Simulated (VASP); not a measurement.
The cell holds one HgS (zinc blende) (110) slab, with vacuum along c, ions free to move until forces fall under 0.03 eV/Å, no reconstruction beyond this cell, dipole correction on. Ionisation potential and electron affinity count from the cell's own band edges, surface states included.

Input:

```
HgS
1.0
    6.00152     0.00000     0.00000
    0.00000     4.24372     0.00000
    0.00000     0.00000    28.11965
Hg S
6 6
Direct
  0.94929   0.00000   0.66857
  0.50325   0.50000   0.62217
  0.00696   0.00000   0.52996
  0.50696   0.50000   0.47004
  0.00325   0.00000   0.37783
  0.44929   0.50000   0.33143
  0.26540   0.00000   0.60930
  0.76040   0.50000   0.69405
  0.26470   0.00000   0.45824
  0.76470   0.50000   0.54176
  0.26040   0.00000   0.30595
  0.76540   0.50000   0.39070
```

Level of theory: PBE GGA, VASP's PBE PAW potentials (set 64) (plane waves; VASP). Settings: 400 eV cut-off, 4×5×1 Γ-centred mesh, Gaussian smearing of 0.050 eV, potentials Hg S.

Slab and bulk use different k-meshes, so the surface energy is good to a few per cent at best. Unless said otherwise, spin-orbit coupling is left out, though it shifts the bands of the heavy elements here.

### Question
Predict its surface energy, ionisation potential, electron affinity, band gap (on the k-mesh).

### Answer

The surface energy is 0.17 J/m^2. The ionisation potential comes out as 5.59 eV and the electron affinity is 5.15 eV. The band gap (on the k-mesh) comes out as 0.44 eV. This gap and the band edges belong to a slab only six layers thick, where confinement opens the gap: bulk zinc-blende HgS has none in PBE.

The cell is a thin slab with vacuum, built from HgS (zinc blende, metacinnabar; cinnabar is the stable form): (110) face.
